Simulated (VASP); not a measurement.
Set up this calculation in VASP 6.6.1, as the native input.

```
Task                   : single point
Functional             : PBE
Potentials or basis    : VASP PAW PBE potentials, release 64 (Sr_sv, P)
Cutoff                 : 520 eV
k mesh                 : 7 × 7 × 7
Occupations            : fermi-dirac, width 0.05 eV
Spin                   : no spin polarisation
Further INCAR settings : ALGO = Normal; EDIFF = 1e-07; NBANDS = 23
```

The structure of SrP lies in POSCAR:

```
SrP
1.0
   -2.3959195000      3.3737789200      3.7213120200
    2.3959195000     -3.3737789200      3.7213120200
    2.3959195000      3.3737789200     -3.7213120200
Sr P
2 2
Direct
    0.2500000000      0.4591350100      0.2091350100
    0.7500000000      0.0408649900      0.2908649900
    0.1893795900      0.2500000000      0.4393795900
    0.3106204100      0.7500000000      0.0606204100
```

The cell was built by a generator and needn't be a form met in nature.

One way to write it, as run:

INCAR

```
PREC     = Accurate       # precision mode
ENCUT    = 520            # plane-wave cutoff, eV
EDIFF    = 1E-7           # SCF threshold, eV
ISMEAR   = -1             # smearing method
SIGMA    = 0.05           # smearing width, eV
LREAL    = False          # projectors in reciprocal space
LASPH    = True           # aspherical terms in the spheres
NELM     = 60             # most SCF steps
ALGO     = Normal         # electronic algorithm
ISIF     = 2              # what is computed and relaxed
LWAVE    = False          # write WAVECAR
LCHARG   = False          # write CHGCAR
GGA      = PE             # functional
NBANDS   = 23             # bands
```

KPOINTS

```
Automatic mesh
0
Gamma
  7 7 7
```

Potentials or basis: VASP PAW PBE potentials, release 64 (Sr_sv, P).

Command:

```sh
$ cat potpaw_PBE.64/Sr_sv/POTCAR potpaw_PBE.64/P/POTCAR > POTCAR
$ mpirun -np 1 vasp_std > vasp.out
```

Results of the run:

The pressure is 26.7 GPa and the largest force is 8.958 eV/Å. The band gap on the k mesh is none (metal or under the smearing width).

Caveat: so large a pressure means that the cell lies far from this level's equilibrium, or that cutoff or potentials fall short; forces of over 1 eV/Å show positions far from the minimum, so gaps and moduli don't describe the material at rest.

Run time: 2.2 min on 1 thread of Intel(R) Xeon(R) 6975P-C (Granite Rapids) (shared host), peak memory 0.33 GiB.
